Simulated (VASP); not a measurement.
# PbO (h-BN type (invented)) (Cmcm) in VASP: relaxation of the atoms with PBE+D4

Aim: the relaxation of the atoms of PbO (h-BN type (invented)) with PBE+D4.

Everything below comes from runs of VASP 6.6.1. Logs are shortened: lines on timing, memory, paths and dates and some standing lists are left out, and cuts for length are marked.

## 1. The cell of the first run

It takes space group Cmcm (No. 63, orthorhombic). Conventional cell: a = 4.274 Å, b = 7.439 Å, c = 5.588 Å, α = 90.00°, β = 90.00°, γ = 90.00°. Pb (site symmetry m2m) has 5 O at 2.47 to 2.79 Å within 3.3 Å. Within 3.3 Å of O (site symmetry m2m) lie 5 Pb at 2.47 to 2.79 Å.

## 2. Relaxation of the atoms, PBE+D4 (strain xx of -0.005)

INCAR

```
PREC = Accurate
ENCUT = 520
EDIFF = 1E-6
ISMEAR = 0
SIGMA = 0.01
LREAL = False
LASPH = True
NELM = 100
ALGO = Normal
ISIF = 2
LWAVE = False
LCHARG = False
GGA = PE
IVDW = 13
IBRION = 2
NSW = 50
EDIFFG = -0.002
```

KPOINTS

```
regular mesh
0
Gamma
  6 6 4
```

POSCAR

```
PbO
1.0
    4.2736857403     -0.0000003505      0.0000000000
   -2.1368425681      3.7197191892      0.0000000000
    0.0000000000      0.0000000000      5.5884089900
Pb O
2 2
Direct
    0.3333333333      0.6666666667      0.2500000000
    0.6666666667      0.3333333333      0.7500000000
    0.6666666667      0.3333333333      0.2500000000
    0.3333333333      0.6666666667      0.7500000000
```

Potentials or basis: VASP PAW PBE potentials, release 64 (Pb_d, O).

Command:

```bash
$ cat potpaw_PBE.64/Pb_d/POTCAR potpaw_PBE.64/O/POTCAR > POTCAR
$ mpirun -np 1 vasp_std > vasp.out
```

OUTCAR:

```text
PREC = Accurate
   ENCUT = 520
   EDIFF = 1E-6
   ISMEAR = 0
   LREAL = False
   LASPH = True
   NELM = 100
   ISIF = 2
   GGA = PE
   IVDW = 13
   IBRION = 2
   NSW = 50
   EDIFFG = -0.002

 ion  position               nearest neighbor table
   1  0.333  0.667  0.250-   3 2.47   3 2.47   3 2.48   4 2.79   4 2.79   2 3.73   2 3.73   2 3.73
                             2 3.73   2 3.74   2 3.74
   2  0.667  0.333  0.750-   4 2.47   4 2.47   4 2.48   3 2.79   3 2.79   1 3.73   1 3.73   1 3.73
                             1 3.73   1 3.74   1 3.74
   3  0.667  0.333  0.250-   1 2.47   1 2.47   1 2.48   2 2.79   2 2.79
   4  0.333  0.667  0.750-   2 2.47   2 2.47   2 2.48   1 2.79   1 2.79

  LATTYP: Found a base centered orthorhombic cell.
 ALAT       =     4.2736857403
 B/A-ratio  =     1.7407545805
 C/A-ratio  =     1.3076321774

  Lattice vectors:

 A1 = (   2.1368425681,  -3.7197191892,   0.0000000000)
 A2 = (   2.1368431722,   3.7197188387,   0.0000000000)
 A3 = (   0.0000000000,   0.0000000000,   5.5884089900)

Analysis of symmetry for initial positions (statically):
=====================================================================
 Subroutine PRICEL returns:
 Original cell was already a primitive cell.

 Routine SETGRP: Setting up the symmetry group for a
 base centered orthorhombic supercell.

 Subroutine GETGRP returns: Found  8 space group operations
 (whereof  4 operations were pure point group operations)
 out of a pool of  8 trial point group operations.

The static configuration has the point symmetry C_2h.
 The point group associated with its full space group is D_2h.

Analysis of symmetry for dynamics (positions and initial velocities):
=====================================================================
 Subroutine PRICEL returns:
 Original cell was already a primitive cell.

 Routine SETGRP: Setting up the symmetry group for a
 base centered orthorhombic supercell.

 Subroutine GETGRP returns: Found  8 space group operations
 (whereof  4 operations were pure point group operations)
 out of a pool of  8 trial point group operations.

The dynamic configuration has the point symmetry C_2h.
 The point group associated with its full space group is D_2h.

 Subroutine INISYM returns: Found  8 space group operations
 (whereof  4 operations are pure point group operations),
 and found     1 'primitive' translations

----------------------------------------------------------------------------------------

                                     Primitive cell

  volume of cell :      88.8384

  direct lattice vectors                    reciprocal lattice vectors
     4.273685740 -0.000000351  0.000000000     0.233990075  0.134418736  0.000000000
    -2.136842568  3.719719189  0.000000000     0.000000022  0.268837511  0.000000000
[... 91 lines left out ...]
   EDIFFG = -.2E-02   stopping-criterion for IOM
   NSW    =     50    number of steps for IOM
   IBRION =      2    ionic relax: 0-MD 1-quasi-New 2-CG
   NFREE  =      1    steps in history (QN), initial steepest desc. (CG)
   ISIF   =      2    stress and relaxation
   ISYM   =      2    0-nonsym 1-usesym 2-fastsym
   POTIM  = 0.5000    time-step for ionic-motion
   TEBEG  =    0.0;   TEEND  =   0.0 temperature during run
   PSTRESS=    0.0 pullay stress
   NELECT =      40.0000    total number of electrons
   NUPDOWN=      -1.0000    fix difference up-down
   EMIN   =  10.00;   EMAX   =-10.00  energy-range for DOS
   EFERMI =   0.00;   METHOD = LEGACY
   ISMEAR =     0;   SIGMA  =   0.01  broadening in eV -4-tet -1-fermi 0-gaus
   EFERMI_NEDOS =   21; number of points for ismear=-14 and -15
   IALGO  =     38    algorithm
   IMIX   =      4    mixing-type and parameters
     AMIX     =   0.40;   BMIX     =  1.00
     AMIX_MAG =   1.60;   BMIX_MAG =  1.00
  volume/ion in A,a.u.               =      22.21       149.88
  Fermi-wavevector in a.u.,A,eV,Ry     =   1.254762  2.371155 21.421373  1.574426
  Thomas-Fermi vector in A             =   2.388551
   LORBIT       =      0    0 simple, 1 ext, 2 COOP (PROOUT), +10 PAW based schemes
   GGA     = PE    functional components
   LHFCALC =     F    Hartree Fock is set to
   AEXX    =    0.0000 exact exchange contribution
   IVDW    =    13    specifies the selected vdW correction
   LEPSILON=     F    determine dielectric tensor
   LRPA    =     F    only Hartree local field effects (RPA)
 conjugate gradient relaxation of ions
 non-spin polarized calculation
 Gauss-broadening in eV      SIGMA  =   0.01
  energy-cutoff  :      520.00
  volume of cell :       88.84
 maximum number of plane-waves:      2409
   NGX = 15   NGY = 15   NGZ = 21

--------------------------------------- Ionic step        1  -------------------------------------------

 number of electron      40.0000000 magnetization

 Free energy of the ion-electron system (eV)
  ---------------------------------------------------
  ext. energy  EPLUGINS =         0.00000000
  ---------------------------------------------------
  free energy    TOTEN  =       -20.74004849 eV

  energy without entropy =      -20.74004849  energy(sigma->0) =      -20.74004849

------------------------ aborting loop because EDIFF is reached ----------------------------------------

  DFT-D4 for vdW energy calculation

  Edisp (eV):   -1.09371
[... 111 lines left out ...]
  FREE ENERGIE OF THE ION-ELECTRON SYSTEM (eV)
  ---------------------------------------------------
  free  energy   TOTEN  =       -21.8337884229 eV

  energy  without entropy=      -21.8337884229  energy(sigma->0) =      -21.83378842

[... ionic steps 4 to 9 ...]

--------------------------------------- Ionic step       10  -------------------------------------------

 number of electron      39.9999999 magnetization

------------------------ aborting loop because EDIFF is reached ----------------------------------------
[... 79 lines left out ...]
--------------------------------------- Ionic step       12  -------------------------------------------

 number of electron      39.9999999 magnetization

 Free energy of the ion-electron system (eV)
  ---------------------------------------------------
  ext. energy  EPLUGINS =         0.00000000
  ---------------------------------------------------
  free energy    TOTEN  =       -20.74008008 eV

  energy without entropy =      -20.74008008  energy(sigma->0) =      -20.74008008

 E-fermi :   4.5610     XC(G=0):  -9.2918

 val. band max:        4.4918903247   @ k =   0.3333   0.3333   0.5000
 cond. band min:       5.8128063276   @ k =   0.3333   0.3333   0.5000
 fundamental gap:      1.3209160029
 Fermi energy:         4.5610167453

 k-point     1 :       0.0000    0.0000    0.0000
  band No.  band energies     occupation
      1     -13.1118      2.00000
      2     -12.8714      2.00000
      3     -11.9462      2.00000
      4     -11.9439      2.00000
      5     -11.8698      2.00000
      6     -11.8689      2.00000
[... 637 lines left out ...]
     23       8.2401      0.00000
     24       9.1828      0.00000

 [... further k-points ...]

------------------------ aborting loop because EDIFF is reached ----------------------------------------

  DFT-D4 for vdW energy calculation

  Edisp (eV):   -1.09374
[... 27 lines left out ...]
  FREE ENERGIE OF THE ION-ELECTRON SYSTEM (eV)
  ---------------------------------------------------
  free  energy   TOTEN  =       -21.8338153617 eV

  energy  without entropy=      -21.8338153617  energy(sigma->0) =      -21.83381536

 reached required accuracy - stopping structural energy minimisation
```

Wall time 3.7 min (1 thread of AMD EPYC 7R13 (Zen 3), shared host); peak memory 0.21 GiB.

Results:

- Free energy: -21.8338 eV
- Energy gained by relaxing: 0.0 meV/atom
- Ionic steps: 12
- Pressure after relaxing: 1.7 GPa
- Band gap on the k mesh: 1.32 eV
- Dispersion energy per atom: -0.273 eV

Final structure:
```yaml
crystal:
  lattice:
    - [4.27369, 0.00000, 0.00000]
    - [-2.13684, 3.71972, 0.00000]
    - [0.00000, 0.00000, 5.58841]
  atoms:
    - { symbol: Pb, position: [0.33385, 0.66770, 0.25000] }
    - { symbol: Pb, position: [0.66615, 0.33230, 0.75000] }
    - { symbol: O, position: [0.66707, 0.33413, 0.25000] }
    - { symbol: O, position: [0.33293, 0.66587, 0.75000] }
```

Levels at points of the mesh, in eV from the valence-band top:
```tsv
k point	band 16	band 17	band 18	band 19	band 20	band 21	band 22	band 23	band 24
(0.00, 0.00, 0.00)	-2.90	-2.90	-2.24	-2.24	-1.99	3.53	4.33	4.34	4.80
(0.50, 0.00, 0.00)	-3.54	-2.70	-2.68	-1.52	-1.12	2.02	3.92	4.11	4.12
(0.00, 0.50, 0.00)	-3.55	-2.70	-2.67	-1.48	-1.12	2.00	3.89	4.06	4.14
(0.00, 0.00, 0.50)	-2.54	-2.54	-2.54	-1.60	-1.60	2.99	2.99	4.32	4.32
(0.50, 0.00, 0.50)	-3.20	-2.27	-2.27	-0.76	-0.76	1.47	1.47	4.06	4.06
(0.00, 0.50, 0.50)	-3.18	-2.27	-2.27	-0.73	-0.73	1.44	1.44	4.08	4.08
```

Caveat: the cell differs from its parent crystal (strain xx of -0.005); spin-orbit coupling is left out, which moves the levels of the heavy elements. A k mesh can miss the band edges.
